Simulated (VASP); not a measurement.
# RbH3Pb (Pm-3m) in VASP: notebook

RbH3Pb is run at these levels: PBE; tasks: single point, relaxation of cell and atoms.

Program: VASP 6.6.1. These are calculated values, not measurements. Logs are shortened: lines on timing, memory, paths and dates and some standing lists are left out, and cuts for length are marked.

## (1) The cell of the first run

It takes space group Pm-3m (No. 221, cubic). Conventional cell: a = 4.631 Å, b = 4.631 Å, c = 4.631 Å, α = 90.00°, β = 90.00°, γ = 90.00°. Within 4.3 Å of Rb (site symmetry m-3m) lie 12 H at 3.27 Å and 8 Pb at 4.01 Å. Pb (site symmetry m-3m) has 6 H at 2.32 Å within 3.1 Å. Within 3.1 Å of H (site symmetry 4/mmm) lie 2 Pb at 2.32 Å.

## (2) Single point, PBE

Contents of INCAR:

```
  PREC = Accurate
  ENCUT = 520
  EDIFF = 1E-6
  ISMEAR = 0
  SIGMA = 0.02
  LREAL = False
  LASPH = True
  NELM = 80
  ALGO = Normal
  ISIF = 2
  LWAVE = False
  LCHARG = False
  GGA = PE
  NBANDS = 21
```

Contents of KPOINTS:

```
Automatic mesh
0
Gamma
  6 6 6
```

Contents of POSCAR:

```
RbH3Pb
1.0
    4.6308899418      0.0000000000      0.0000000000
    0.0000000000      4.6308899418      0.0000000000
    0.0000000000      0.0000000000      4.6308899418
Rb Pb H
1 1 3
Direct
    0.0000000000      0.0000000000      0.0000000000
    0.5000000000      0.5000000000      0.5000000000
    0.5000000000      0.5000000000      0.0000000000
    0.5000000000      0.0000000000      0.5000000000
    0.0000000000      0.5000000000      0.5000000000
```

Potentials or basis: VASP PAW PBE potentials, release 64 (Rb_sv, Pb_d, H).

The run is started by

```
$ cat potpaw_PBE.64/Rb_sv/POTCAR potpaw_PBE.64/Pb_d/POTCAR potpaw_PBE.64/H/POTCAR > POTCAR
$ mpirun -np 1 vasp_std > vasp.out
```

OUTCAR:

```text
PREC = Accurate
   ENCUT = 520
   EDIFF = 1E-6
   ISMEAR = 0
   LREAL = False
   LASPH = True
   NELM = 80
   ISIF = 2
   GGA = PE

 ion  position               nearest neighbor table
   1  0.000  0.000  0.000-   3 3.27   4 3.27   5 3.27   4 3.27   5 3.27   3 3.27   5 3.27   5 3.27
                             3 3.27   4 3.27   4 3.27   3 3.27   2 4.01   2 4.01   2 4.01   2 4.01
   2  0.500  0.500  0.500-   3 2.32   4 2.32   5 2.32   3 2.32   4 2.32   5 2.32   1 4.01   1 4.01
                             1 4.01   1 4.01   1 4.01   1 4.01   1 4.01   1 4.01
   3  0.500  0.500  0.000-   2 2.32   2 2.32   1 3.27   1 3.27   1 3.27   1 3.27
   4  0.500  0.000  0.500-   2 2.32   2 2.32   1 3.27   1 3.27   1 3.27   1 3.27
   5  0.000  0.500  0.500-   2 2.32   2 2.32   1 3.27   1 3.27   1 3.27   1 3.27

  LATTYP: Found a simple cubic cell.
 ALAT       =     4.6308899418

  Lattice vectors:

 A1 = (   4.6308899418,   0.0000000000,   0.0000000000)
 A2 = (   0.0000000000,   4.6308899418,   0.0000000000)
 A3 = (   0.0000000000,   0.0000000000,   4.6308899418)

Analysis of symmetry for initial positions (statically):
=====================================================================
 Subroutine PRICEL returns:
 Original cell was already a primitive cell.

 Routine SETGRP: Setting up the symmetry group for a
 simple cubic supercell.

 Subroutine GETGRP returns: Found 48 space group operations
 (whereof 48 operations were pure point group operations)
 out of a pool of 48 trial point group operations.

The static configuration has the point symmetry O_h .

Analysis of symmetry for dynamics (positions and initial velocities):
=====================================================================
 Subroutine PRICEL returns:
 Original cell was already a primitive cell.

 Routine SETGRP: Setting up the symmetry group for a
 simple cubic supercell.

 Subroutine GETGRP returns: Found 48 space group operations
 (whereof 48 operations were pure point group operations)
 out of a pool of 48 trial point group operations.

The dynamic configuration has the point symmetry O_h .

 Subroutine INISYM returns: Found 48 space group operations
 (whereof 48 operations are pure point group operations),
 and found     1 'primitive' translations

----------------------------------------------------------------------------------------

                                     Primitive cell

  volume of cell :      99.3101

  direct lattice vectors                    reciprocal lattice vectors
     4.630889942  0.000000000  0.000000000     0.215941215  0.000000000  0.000000000
     0.000000000  4.630889942  0.000000000     0.000000000  0.215941215  0.000000000
     0.000000000  0.000000000  4.630889942     0.000000000  0.000000000  0.215941215

  length of vectors
     4.630889942  4.630889942  4.630889942     0.215941215  0.215941215  0.215941215

  position of ions in fractional coordinates (direct lattice)
     0.000000000  0.000000000  0.000000000
     0.500000000  0.500000000  0.500000000
     0.500000000  0.500000000  0.000000000
     0.500000000  0.000000000  0.500000000
     0.000000000  0.500000000  0.500000000

  ion indices of the primitive-cell ions
   primitive index   ion index
                 1           1
                 2           2
                 3           3
                 4           4
                 5           5

----------------------------------------------------------------------------------------

 KPOINTS: Automatic mesh

Automatic generation of k-mesh.
 Grid dimensions read from file:
 generate k-points for:    6    6    6

 Generating k-lattice:

  Cartesian coordinates                     Fractional coordinates (reciprocal lattice)
     0.035990202  0.000000000  0.000000000     0.166666667  0.000000000  0.000000000
     0.000000000  0.035990202  0.000000000     0.000000000  0.166666667  0.000000000
     0.000000000  0.000000000  0.035990202     0.000000000  0.000000000  0.166666667

  Length of vectors
     0.035990202  0.035990202  0.035990202

  Shift w.r.t. Gamma in fractional coordinates (k-lattice)
     0.000000000  0.000000000  0.000000000

 Subroutine IBZKPT returns following result:
 ===========================================

 Found     20 irreducible k-points:

 Following reciprocal coordinates:
            Coordinates               Weight
  0.000000  0.000000  0.000000      1.000000
  0.166667  0.000000  0.000000      6.000000
  0.333333  0.000000  0.000000      6.000000
  0.500000  0.000000  0.000000      3.000000
  0.166667  0.166667  0.000000     12.000000
  0.333333  0.166667  0.000000     24.000000
[... 12 lines left out ...]
  0.500000  0.500000  0.333333      6.000000
  0.500000  0.500000  0.500000      1.000000
   k-points           NKPTS =     20   k-points in BZ     NKDIM =     20   number of bands    NBANDS=     21
   number of dos      NEDOS =    301   number of ions     NIONS =      5
   total plane-waves  NPLWV =  46656
   dimension x,y,z NGX =    36 NGY =   36 NGZ =   36
   dimension x,y,z NGXF=    72 NGYF=   72 NGZF=   72
   ions per type =               1   1   3
   NGX,Y,Z   is equivalent  to a cutoff of  12.92, 12.92, 12.92 a.u.
   NGXF,Y,Z  is equivalent  to a cutoff of  25.85, 25.85, 25.85 a.u.
 SYSTEM =  unknown system
   PREC   = accura    normal or accurate (medium, high low for compatibility)
   ISTART =      0    job   : 0-new  1-cont  2-samecut
   ICHARG =      2    charge: 1-file 2-atom 10-const
   ISPIN  =      1    spin polarized calculation?
   LNONCOLLINEAR =      F non collinear calculations
   LSORBIT =      F    spin-orbit coupling
   LASPH  =      T    aspherical Exc in radial PAW
   ENCUT  =  520.0 eV  38.22 Ry    6.18 a.u.   8.61  8.61  8.61*2*pi/ulx,y,z
   NELM   =     80;   NELMIN=  2; NELMDL= -5     # of ELM steps
   EDIFF  = 0.1E-05   stopping-criterion for ELM
   LREAL  =      F    real-space projection
   EDIFFG = 0.1E-04   stopping-criterion for IOM
   NSW    =      0    number of steps for IOM
   IBRION =     -1    ionic relax: 0-MD 1-quasi-New 2-CG
   NFREE  =      0    steps in history (QN), initial steepest desc. (CG)
   ISIF   =      2    stress and relaxation
   ISYM   =      2    0-nonsym 1-usesym 2-fastsym
   POTIM  = 0.5000    time-step for ionic-motion
   TEBEG  =    0.0;   TEEND  =   0.0 temperature during run
   PSTRESS=    0.0 pullay stress
   NELECT =      26.0000    total number of electrons
   NUPDOWN=      -1.0000    fix difference up-down
   EMIN   =  10.00;   EMAX   =-10.00  energy-range for DOS
   EFERMI =   0.00;   METHOD = LEGACY
   ISMEAR =     0;   SIGMA  =   0.02  broadening in eV -4-tet -1-fermi 0-gaus
   EFERMI_NEDOS =   21; number of points for ismear=-14 and -15
   IALGO  =     38    algorithm
   IMIX   =      4    mixing-type and parameters
     AMIX     =   0.40;   BMIX     =  1.00
     AMIX_MAG =   1.60;   BMIX_MAG =  1.00
  volume/ion in A,a.u.               =      19.86       134.04
  Fermi-wavevector in a.u.,A,eV,Ry     =   1.047293  1.979097 14.923175  1.096822
  Thomas-Fermi vector in A             =   2.182167
   LORBIT       =      0    0 simple, 1 ext, 2 COOP (PROOUT), +10 PAW based schemes
   GGA     = PE    functional components
   LHFCALC =     F    Hartree Fock is set to
   AEXX    =    0.0000 exact exchange contribution
   IVDW    =     0    specifies the selected vdW correction
   LEPSILON=     F    determine dielectric tensor
   LRPA    =     F    only Hartree local field effects (RPA)
 non-spin polarized calculation
 Gauss-broadening in eV      SIGMA  =   0.02
  energy-cutoff  :      520.00
  volume of cell :       99.31
 maximum number of plane-waves:      2721
 NGX is ok and might be reduce to    36
   NGX = 17   NGY = 17   NGZ = 17

 number of electron      26.0000002 magnetization

 Free energy of the ion-electron system (eV)
  ---------------------------------------------------
  ext. energy  EPLUGINS =         0.00000000
  ---------------------------------------------------
  free energy    TOTEN  =       -14.08552922 eV

  energy without entropy =      -14.08552922  energy(sigma->0) =      -14.08552922

 E-fermi :   2.8301     XC(G=0):  -8.0286

 val. band max:        2.7171564490   @ k =   0.0000   0.0000   0.0000
 cond. band min:       3.0700891282   @ k =   0.0000   0.0000   0.0000
 fundamental gap:      0.3529326792
 Fermi energy:         2.8301233022

 k-point     1 :       0.0000    0.0000    0.0000
  band No.  band energies     occupation
      1     -25.4863      2.00000
      2     -14.5642      2.00000
      3     -14.5642      2.00000
      4     -14.5195      2.00000
      5     -14.5195      2.00000
      6     -14.5195      2.00000
[... 13 lines left out ...]
     20       8.7760      0.00000
     21       8.7760      0.00000

 k-point     2 :       0.1667    0.0000    0.0000
  band No.  band energies     occupation
      1     -25.4851      2.00000
      2     -14.5640      2.00000
      3     -14.5537      2.00000
      4     -14.5211      2.00000
      5     -14.5211      2.00000
      6     -14.5194      2.00000
[... 13 lines left out ...]
     20       8.5766      0.00000
     21       8.5767      0.00000

 k-point     3 :       0.3333    0.0000    0.0000
  band No.  band energies     occupation
      1     -25.4827      2.00000
      2     -14.5636      2.00000
      3     -14.5326      2.00000
      4     -14.5242      2.00000
      5     -14.5242      2.00000
      6     -14.5192      2.00000
[... 13 lines left out ...]
     20       8.5499      0.00000
     21       9.0550      0.00000

 k-point     4 :       0.5000    0.0000    0.0000
  band No.  band energies     occupation
      1     -25.4815      2.00000
      2     -14.5635      2.00000
      3     -14.5257      2.00000
      4     -14.5257      2.00000
      5     -14.5220      2.00000
      6     -14.5191      2.00000
[... 13 lines left out ...]
     20       9.0628      0.00000
     21       9.1085      0.00000

 k-point     5 :       0.1667    0.1667    0.0000
  band No.  band energies     occupation
      1     -25.4839      2.00000
      2     -14.5587      2.00000
      3     -14.5482      2.00000
      4     -14.5225      2.00000
      5     -14.5211      2.00000
      6     -14.5207      2.00000
[... 13 lines left out ...]
     20       8.0335      0.00000
     21       8.9848      0.00000

 k-point     6 :       0.3333    0.1667    0.0000
  band No.  band energies     occupation
      1     -25.4815      2.00000
      2     -14.5565      2.00000
      3     -14.5287      2.00000
      4     -14.5253      2.00000
      5     -14.5239      2.00000
      6     -14.5206      2.00000
[... 13 lines left out ...]
     20       8.7060      0.00000
     21       9.0138      0.00000

 k-point     7 :       0.5000    0.1667    0.0000
  band No.  band energies     occupation
      1     -25.4804      2.00000
      2     -14.5561      2.00000
      3     -14.5268      2.00000
      4     -14.5254      2.00000
      5     -14.5204      2.00000
      6     -14.5183      2.00000
[... 13 lines left out ...]
     20       8.7416      0.00000
     21       9.1937      0.00000
[... 195 lines left out ...]
      1     -25.4759      2.00000
      2     -14.5316      2.00000
      3     -14.5305      2.00000
      4     -14.5263      2.00000
      5     -14.5263      2.00000
      6     -14.4985      2.00000
[... 13 lines left out ...]
     20       9.2937      0.00000
     21       9.5698      0.00000

 k-point    17 :       0.3333    0.3333    0.3333
  band No.  band energies     occupation
      1     -25.4759      2.00000
      2     -14.5286      2.00000
      3     -14.5286      2.00000
      4     -14.5274      2.00000
      5     -14.5150      2.00000
      6     -14.5150      2.00000
[... 13 lines left out ...]
     20       9.1460      0.00000
     21       9.5992      0.00000

 k-point    18 :       0.5000    0.3333    0.3333
  band No.  band energies     occupation
      1     -25.4748      2.00000
      2     -14.5304      2.00000
      3     -14.5292      2.00000
      4     -14.5284      2.00000
      5     -14.5149      2.00000
      6     -14.5040      2.00000
[... 13 lines left out ...]
     20       9.5781      0.00000
     21       9.8024      0.00000

 k-point    19 :       0.5000    0.5000    0.3333
  band No.  band energies     occupation
      1     -25.4737      2.00000
      2     -14.5315      2.00000
      3     -14.5301      2.00000
      4     -14.5301      2.00000
      5     -14.5094      2.00000
      6     -14.4983      2.00000
[... 13 lines left out ...]
     20       9.3484      0.00000
     21       9.5996      0.00000

 k-point    20 :       0.5000    0.5000    0.5000
  band No.  band energies     occupation
      1     -25.4726      2.00000
      2     -14.5320      2.00000
      3     -14.5320      2.00000
      4     -14.5320      2.00000
      5     -14.4982      2.00000
      6     -14.4982      2.00000
[... 13 lines left out ...]
     20       8.7573      0.00000
     21      10.3516      0.00000

------------------------ aborting loop because EDIFF is reached ----------------------------------------

  FORCE on cell =-STRESS in cart. coord.  units (eV):
  Direction    XX          YY          ZZ          XY          YZ          ZX
  --------------------------------------------------------------------------------------
  -------------------------------------------------------------------------------------
  Total       -0.0015500     -0.0015500     -0.0015500     -0.0000000     -0.0000000     -0.0000000
  in kB       -0.0250066     -0.0250066     -0.0250066     -0.0000000     -0.0000000     -0.0000000
  external PRESSURE =      -0.0250066 kB  Pullay stress =       0.0000000 kB

 VOLUME and BASIS-vectors are now :
 -----------------------------------------------------------------------------
  energy-cutoff  :      520.00
  volume of cell :       99.31
      direct lattice vectors                 reciprocal lattice vectors
     4.630889942  0.000000000  0.000000000     0.215941215  0.000000000  0.000000000
     0.000000000  4.630889942  0.000000000     0.000000000  0.215941215  0.000000000
     0.000000000  0.000000000  4.630889942     0.000000000  0.000000000  0.215941215

 POSITION                                       TOTAL-FORCE (eV/Angst)
 -----------------------------------------------------------------------------------
      0.00000      0.00000      0.00000         0.000000      0.000000      0.000000
      2.31544      2.31544      2.31544         0.000000      0.000000      0.000000
      2.31544      2.31544      0.00000         0.000000      0.000000      0.000000
      2.31544      0.00000      2.31544         0.000000      0.000000      0.000000
      0.00000      2.31544      2.31544         0.000000      0.000000      0.000000
 -----------------------------------------------------------------------------------
    total drift:                                0.000000      0.000000      0.000000

  FREE ENERGIE OF THE ION-ELECTRON SYSTEM (eV)
  ---------------------------------------------------
  free  energy   TOTEN  =       -14.0855292186 eV

  energy  without entropy=      -14.0855292186  energy(sigma->0) =      -14.08552922
```

It took 20 s on 1 thread of Intel Xeon 6975P-C (Granite Rapids), shared host; peak memory 0.22 GiB.

What came out:

- Free energy: -14.0855 eV
- Pressure: 0.0 GPa
- Band gap on the k mesh: 0.35 eV, direct

Caveat: spin-orbit coupling is left out, which moves the levels of the heavy elements. A k mesh can miss the band edges.

(Part 1 of 2 ends here.)
